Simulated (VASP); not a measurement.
```xyz
1
Lattice="0.0000 2.0102 2.0536 2.0464 0.0000 2.0536 2.0464 2.0102 0.0000" Properties=species:S:1:pos:R:3 pbc="T T T"
Al     0.0000     0.0000     0.0000
```

The base run (VASP): PBE GGA, plane waves, VASP's PBE PAW potentials (set 64). Run with 400 eV cut-off, 14×14×14 Γ-centred mesh, first-order Methfessel-Paxton smearing of 0.10 eV, potentials Al.

One setting is varied; ΔE counts from the base run. The base run took about 8 core-seconds. The timings are rough (shared machines, no repeats); factors under 2 mean little.

Pressures at a finite cut-off, here 400 eV, hold a Pulay part, which wasn't tested here.

```
setting      cost over the base run  electronic steps  bands  ΔE (meV/atom)  pressure (GPa)
-----------  ----------------------  ----------------  -----  -------------  --------------
NBANDS = 2                      [?]                10      2            [?]             [?]
NBANDS = 3     within a factor of 2                10      3            0.0           -1.98
base run                  reference                10      5            0.0           -1.98
NBANDS = 9     within a factor of 2                10      9            0.0           -1.98
NBANDS = 10           about 2 times                10     10            0.0           -1.98
```

Q: What belongs in the gaps?

A: 
- NBANDS = 2, cost over the base run: about 1/2
- NBANDS = 2, ΔE (meV/atom): 6.0
- NBANDS = 2, pressure (GPa): -2.45

Left out are runs that failed, have no time on record or changed the cell.

The compound is Al in the fcc structure. The cell was not relaxed at this level, it is distorted from the ideal structure.
